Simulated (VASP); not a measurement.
Output of a VASP run:

File OUTCAR:
```
 ion  position               nearest neighbor table
   1  0.333  0.667  0.871-   6 2.73   6 2.73   6 2.73   4 3.59
   2  0.667  0.333  0.129-   5 2.73   5 2.73   5 2.73   3 3.59
   3  0.667  0.333  0.371-   5 2.73   5 2.73   5 2.73   2 3.59
   4  0.333  0.667  0.629-   6 2.73   6 2.73   6 2.73   1 3.59
   5  0.333  0.667  0.250-   2 2.73   3 2.73   2 2.73   3 2.73   2 2.73   3 2.73
   6  0.667  0.333  0.750-   1 2.73   4 2.73   1 2.73   4 2.73   1 2.73   4 2.73
  LATTYP: Found a hexagonal cell.
 ALAT       =     3.5615500000
 C/A-ratio  =     4.1687551768
 Subroutine PRICEL returns:
 Original cell was already a primitive cell.
 Subroutine GETGRP returns: Found 24 space group operations
The static configuration has the point symmetry D_3d.
 The point group associated with its full space group is D_6h.
The dynamic configuration has the point symmetry D_3d.
 Subroutine INISYM returns: Found 24 space group operations
 Subroutine IBZKPT returns following result:
 Found     10 irreducible k-points:

 Following reciprocal coordinates:
            Coordinates               Weight
  0.000000  0.000000  0.000000      1.000000
  0.200000 -0.000000  0.000000      6.000000
  0.400000 -0.000000  0.000000      6.000000
  0.200000  0.200000  0.000000      6.000000
  0.400000  0.200000  0.000000      6.000000
  0.000000  0.000000  0.500000      1.000000
  0.200000 -0.000000  0.500000      6.000000
  0.400000 -0.000000  0.500000      6.000000
  0.200000  0.200000  0.500000      6.000000
  0.400000  0.200000  0.500000      6.000000
   k-points           NKPTS =     10   k-points in BZ     NKDIM =     10   number of bands    NBANDS=     31
   number of dos      NEDOS =    301   number of ions     NIONS =      6
   total plane-waves  NPLWV =  33600
   dimension x,y,z NGX =    20 NGY =   20 NGZ =   84
   dimension x,y,z NGXF=    40 NGYF=   40 NGZF=  168
   ions per type =               4   2
   PREC   = accura    normal or accurate (medium, high low for compatibility)
   ISTART =      0    job   : 0-new  1-cont  2-samecut
   ICHARG =      2    charge: 1-file 2-atom 10-const
   ISPIN  =      1    spin polarized calculation?
   LNONCOLLINEAR =      F non collinear calculations
   LSORBIT =      F    spin-orbit coupling
   INIWAV =      1    electr: 0-lowe 1-rand  2-diag
   ENCUT  =  300.0 eV  22.05 Ry    4.70 a.u.   5.03  5.03 20.97*2*pi/ulx,y,z
   NELM   =    100;   NELMIN=  2; NELMDL= -5     # of ELM steps
   EDIFF  = 0.1E-05   stopping-criterion for ELM
   LREAL  =      F    real-space projection
   NLSPLINE    = F    spline interpolate recip. space projectors
   LMAXMIX     =    6 max onsite mixed and CHGCAR
   VOSKOWN=      0    Vosko Wilk Nusair interpolation
   EDIFFG = 0.1E-04   stopping-criterion for IOM
   NSW    =      0    number of steps for IOM
   NBLOCK =      1;   KBLOCK =      1    inner block; outer block
   IBRION =     -1    ionic relax: 0-MD 1-quasi-New 2-CG
   NFREE  =      0    steps in history (QN), initial steepest desc. (CG)
   ISIF   =      2    stress and relaxation
   ISYM   =      2    0-nonsym 1-usesym 2-fastsym
   TEIN   =    0.0    initial temperature
   TEBEG  =    0.0;   TEEND  =   0.0 temperature during run
   SMASS  =  -3.00    Nose mass-parameter (am)
   PSTRESS=    0.0 pullay stress
   NELECT =      52.0000    total number of electrons
   EFERMI =   0.00;   METHOD = LEGACY
   ISMEAR =     0;   SIGMA  =   0.01  broadening in eV -4-tet -1-fermi 0-gaus
   IALGO  =     38    algorithm
   LDIAG  =      T    sub-space diagonalisation (order eigenvalues)
   IMIX   =      4    mixing-type and parameters
     AMIX     =   0.40;   BMIX     =  1.00
     AMIX_MAG =   1.60;   BMIX_MAG =  1.00
     AMIN     =   0.10
   GGA     = CA    functional components
   VOSKOWN =     0    Vosko Wilk Nusair interpolation
   LHFCALC =     F    Hartree Fock is set to
   LHFONE  =     F    Hartree Fock one center treatment
   AEXX    =    0.0000 exact exchange contribution
   IVDW    =     0    specifies the selected vdW correction
   LEPSILON=     F    determine dielectric tensor
   LRPA    =     F    only Hartree local field effects (RPA)
...
```

File OSZICAR:
```
       N       E                     dE             d eps       ncg     rms          rms(c)
DAV:   1     0.345980045154E+03    0.34598E+03   -0.21146E+04   740   0.102E+03
DAV:   2    -0.239707947846E+02   -0.36995E+03   -0.36336E+03   793   0.300E+02
DAV:   3    -0.447726302502E+02   -0.20802E+02   -0.20632E+02   762   0.683E+01
DAV:   4    -0.453609696248E+02   -0.58834E+00   -0.58664E+00   794   0.117E+01
DAV:   5    -0.453817375549E+02   -0.20768E-01   -0.20763E-01   828   0.218E+00    0.265E+01
DAV:   6    -0.442758187837E+02    0.11059E+01   -0.76609E+00   737   0.139E+01    0.113E+01
DAV:   7    -0.441041932161E+02    0.17163E+00   -0.50725E+00   748   0.828E+00    0.548E+00
DAV:   8    -0.438797223694E+02    0.22447E+00   -0.92491E-01   814   0.441E+00    0.210E+00
DAV:   9    -0.438754436605E+02    0.42787E-02   -0.14855E-01   835   0.170E+00    0.860E-01
DAV:  10    -0.438726305302E+02    0.28131E-02   -0.33761E-02   781   0.104E+00    0.220E-01
DAV:  11    -0.438723839668E+02    0.24656E-03   -0.38534E-03   842   0.301E-01    0.831E-02
DAV:  12    -0.438723185452E+02    0.65422E-04   -0.24725E-04   852   0.664E-02    0.406E-02
DAV:  13    -0.438723223651E+02   -0.38199E-05   -0.22034E-05   690   0.211E-02    0.212E-02
DAV:  14    -0.438723190383E+02    0.33268E-05   -0.34170E-05   789   0.290E-02    0.128E-02
DAV:  15    -0.438723189708E+02    0.67535E-07   -0.86640E-07   514   0.557E-03
   1 F= -.43872319E+02 E0= -.43872319E+02  d E =0.000000E+00
```

**OUTCAR**
```
------------------------ aborting loop because EDIFF is reached ----------------------------------------
  FORCE on cell =-STRESS in cart. coord.  units (eV):
  Direction    XX          YY          ZZ          XY          YZ          ZX
  --------------------------------------------------------------------------------------
  Total       -4.6155953     -4.6155960     -3.5716183      0.0000000      0.0000000      0.0000000
  in kB      -45.3402717    -45.3402782    -35.0849958      0.0000000      0.0000000      0.0000000
  external PRESSURE =     -41.9218486 kB  Pullay stress =       0.0000000 kB
  volume of cell :      163.10
      direct lattice vectors                 reciprocal lattice vectors
     3.561550000  0.000000000  0.000000000     0.280776628  0.162106450  0.000000000
    -1.780775000  3.084393000  0.000000000     0.000000000  0.324212900  0.000000000
     0.000000000  0.000000000 14.847230000     0.000000000  0.000000000  0.067352631
  FREE ENERGIE OF THE ION-ELECTRON SYSTEM (eV)
  ---------------------------------------------------
  free  energy   TOTEN  =       -43.8723189708 eV

  energy  without entropy=      -43.8723189708  energy(sigma->0) =      -43.87231897
```
(Selected blocks of OUTCAR.)

POSCAR:
```
Te2W
1
    3.5615500000     0.0000000000     0.0000000000
   -1.7807750000     3.0843930000     0.0000000000
    0.0000000000     0.0000000000    14.8472300000
Te W
4 2
Direct
  0.3333330000   0.6666670000   0.8708200000
  0.6666670000   0.3333330000   0.1291800000
  0.6666670000   0.3333330000   0.3708200000
  0.3333330000   0.6666670000   0.6291800000
  0.3333330000   0.6666670000   0.2500000000
  0.6666670000   0.3333330000   0.7500000000
```

Write an INCAR and KPOINTS that could have produced this output.

This is not unique; one that fits is the input of the run itself, LDA (Ceperley-Alder, Perdew-Zunger), plane waves, VASP's LDA PAW potentials (set 64).

**INCAR**
```
SYSTEM=Te2W
PREC=Accurate; ENCUT=300; LREAL=F
LASPH=T
EDIFF=1E-6; NELM=100; ALGO=Normal
LMAXMIX=6
ISMEAR=0; SIGMA=0.01
ISIF=2
LWAVE=F; LCHARG=F
```

File KPOINTS:
```
Automatic mesh
0
Gamma
5 5 2
0 0 0
```

POTCAR, in this order: Te W_sv (LDA.64 set). Program: vasp_std.

At this cut-off the stress carries a Pulay error, which pulls relaxed volumes low.

The structure comes from a computed database's Te2W entry (P6_3/mmc); how it stands against other phases isn't given here. The cell was not relaxed at this level.
